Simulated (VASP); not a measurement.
Output of a VASP run:

OSZICAR:
```
...
       N       E                     dE             d eps       ncg     rms          rms(c)
DAV:   1    -0.575044273846E+02    0.96836E-01   -0.44975E+01  1008   0.370E+01    0.576E+00
DAV:   2    -0.577276241944E+02   -0.22320E+00   -0.20921E+00  1264   0.730E+00    0.495E+00
DAV:   3    -0.580533241970E+02   -0.32570E+00   -0.39263E+00  1416   0.822E+00    0.133E+01
DAV:   4    -0.576986483682E+02    0.35468E+00   -0.76441E-01  1428   0.280E+00    0.494E+00
DAV:   5    -0.576498972543E+02    0.48751E-01   -0.21471E-01  1480   0.164E+00    0.111E+00
DAV:   6    -0.576509680520E+02   -0.10708E-02   -0.22498E-02  1252   0.665E-01    0.532E-01
DAV:   7    -0.576542852554E+02   -0.33172E-02   -0.30138E-02  1432   0.667E-01    0.145E+00
DAV:   8    -0.576589342418E+02   -0.46490E-02   -0.54580E-03  1420   0.289E-01    0.197E+00
DAV:   9    -0.576512909626E+02    0.76433E-02   -0.18628E-02  1400   0.592E-01    0.617E-01
DAV:  10    -0.576507517380E+02    0.53922E-03   -0.20355E-03  1416   0.192E-01    0.294E-01
DAV:  11    -0.576506656788E+02    0.86059E-04   -0.44843E-04  1428   0.914E-02    0.104E-01
DAV:  12    -0.576506602694E+02    0.54094E-05   -0.79422E-05  1112   0.307E-02
   3 F= -.57650660E+02 E0= -.57651920E+02  d E =-.138106E+00
       N       E                     dE             d eps       ncg     rms          rms(c)
DAV:   1    -0.576505100012E+02    0.15568E-03   -0.73227E-02  1008   0.148E+00    0.235E-01
DAV:   2    -0.576507793701E+02   -0.26937E-03   -0.28089E-03  1256   0.275E-01    0.123E-01
DAV:   3    -0.576512624593E+02   -0.48309E-03   -0.37064E-03  1428   0.221E-01    0.462E-01
DAV:   4    -0.576507592523E+02    0.50321E-03   -0.14396E-03  1220   0.149E-01    0.105E-01
DAV:   5    -0.576507428992E+02    0.16353E-04   -0.13216E-04  1152   0.453E-02    0.352E-02
DAV:   6    -0.576507464237E+02   -0.35245E-05   -0.30807E-05   992   0.258E-02
   4 F= -.57650746E+02 E0= -.57652002E+02  d E =-.138192E+00
       N       E                     dE             d eps       ncg     rms          rms(c)
DAV:   1    -0.576507236010E+02    0.19298E-04   -0.93823E-02  1008   0.167E+00    0.194E-01
DAV:   2    -0.576511049346E+02   -0.38133E-03   -0.39619E-03  1040   0.317E-01    0.606E-02
DAV:   3    -0.576512962711E+02   -0.19134E-03   -0.14237E-03  1376   0.138E-01    0.300E-01
DAV:   4    -0.576511252072E+02    0.17106E-03   -0.37463E-04  1128   0.777E-02    0.136E-01
DAV:   5    -0.576511047095E+02    0.20498E-04   -0.83228E-05  1136   0.386E-02    0.550E-02
DAV:   6    -0.576511063910E+02   -0.16815E-05   -0.96173E-06   768   0.154E-02
   5 F= -.57651106E+02 E0= -.57652323E+02  d E =-.359967E-03
       N       E                     dE             d eps       ncg     rms          rms(c)
DAV:   1    -0.576486380174E+02    0.24667E-02   -0.84402E-01  1012   0.502E+00    0.547E-01
DAV:   2    -0.576525137868E+02   -0.38758E-02   -0.37022E-02  1024   0.976E-01    0.389E-01
DAV:   3    -0.576572079360E+02   -0.46941E-02   -0.42922E-02  1424   0.753E-01    0.154E+00
DAV:   4    -0.576522349489E+02    0.49730E-02   -0.12846E-02  1440   0.471E-01    0.482E-01
DAV:   5    -0.576519690798E+02    0.26587E-03   -0.13396E-03  1464   0.148E-01    0.186E-01
DAV:   6    -0.576519912523E+02   -0.22172E-04   -0.14504E-04  1244   0.536E-02    0.117E-01
DAV:   7    -0.576519804729E+02    0.10779E-04   -0.17813E-04  1144   0.444E-02    0.410E-02
DAV:   8    -0.576519801006E+02    0.37238E-06   -0.96801E-06   760   0.164E-02
   6 F= -.57651980E+02 E0= -.57653121E+02  d E =-.123368E-02
```

**OUTCAR**
```
------------------------ aborting loop because EDIFF is reached ----------------------------------------
  FORCE on cell =-STRESS in cart. coord.  units (eV):
  Direction    XX          YY          ZZ          XY          YZ          ZX
  --------------------------------------------------------------------------------------
  Total       -1.1655727     -1.1655727     -0.6588684      0.0000000      0.0000000     -0.0000000
  in kB       -6.9689057     -6.9689055     -3.9393437      0.0000000      0.0000000     -0.0000000
  external PRESSURE =      -5.9590516 kB  Pullay stress =       0.0000000 kB
  volume of cell :      267.97
      direct lattice vectors                 reciprocal lattice vectors
     3.200895195  0.000000000  0.000000000     0.312412603  0.180371503  0.000000000
    -1.600447597  2.772056515  0.000000000     0.000000000  0.360743006  0.000000000
     0.000000000  0.000000000 30.200339544     0.000000000  0.000000000  0.033112210
 POSITION                                       TOTAL-FORCE (eV/Angst)
 -----------------------------------------------------------------------------------
      1.60045      0.92402     11.22486        -0.000000      0.000000      0.025962
     -0.00000      1.84804      8.86264         0.000000      0.000000      0.023379
      1.60045      0.92402     16.34472        -0.000000     -0.000000     -0.019324
     -0.00000      1.84804     13.85562        -0.000000      0.000000      0.019324
      1.60045      0.92402     21.33769        -0.000000      0.000000     -0.023379
     -0.00000      1.84804     18.97548         0.000000     -0.000000     -0.025962
 -----------------------------------------------------------------------------------
    total drift:                                0.000000      0.000000      0.000000
  FREE ENERGIE OF THE ION-ELECTRON SYSTEM (eV)
  ---------------------------------------------------
  free  energy   TOTEN  =       -57.6519801006 eV

  energy  without entropy=      -57.6554015780  energy(sigma->0) =      -57.65312059

 reached required accuracy - stopping structural energy minimisation
```
(Selected blocks of OUTCAR.)

POSCAR:
```
Hf(001) slab
1
    3.2008951948     0.0000000000     0.0000000000
   -1.6004475974     2.7720565153     0.0000000000
    0.0000000000     0.0000000000    30.2003395441
Hf
6
Direct
  0.6666670000   0.3333330000   0.3743780000
  0.3333330000   0.6666670000   0.2906300000
  0.6666670000   0.3333330000   0.5418740000
  0.3333330000   0.6666670000   0.4581260000
  0.6666670000   0.3333330000   0.7093700000
  0.3333330000   0.6666670000   0.6256220000
```

**Question.** Write an INCAR and KPOINTS that could have produced this output.

**Answer.** Several could match; the one computed here: the input of the run itself, PBE GGA, plane waves, VASP's PBE PAW potentials (set 64).

### KPOINTS
```
Automatic mesh
0
Gamma
10 10 1
0 0 0
```

INCAR:
```
# general
SYSTEM   =  Hf(001) slab
PREC     =  Normal
ENCUT    =  400
LREAL    =  .FALSE.
LASPH    =  .TRUE.

# electronic loop
EDIFF    =  1E-5
NELM     =  100
NELMIN   =  4
ALGO     =  Normal
LMAXMIX  =  6

# smearing
ISMEAR   =  1
SIGMA    =  0.1

# functional
GGA      =  PE

# ions
IBRION   =  2
NSW      =  50
ISIF     =  2
EDIFFG   =  -0.03

# output
LWAVE    =  .TRUE.
LCHARG   =  .FALSE.

# other
LDIPOL   =  .TRUE.
IDIPOL   =  3
DIPOL    =  0.5 0.5 0.5
```

POTCAR, in this order: Hf_pv (PBE.64 set). Program: vasp_std.

The cell is a thin slab with vacuum, built from Hf (hcp): (001) face.
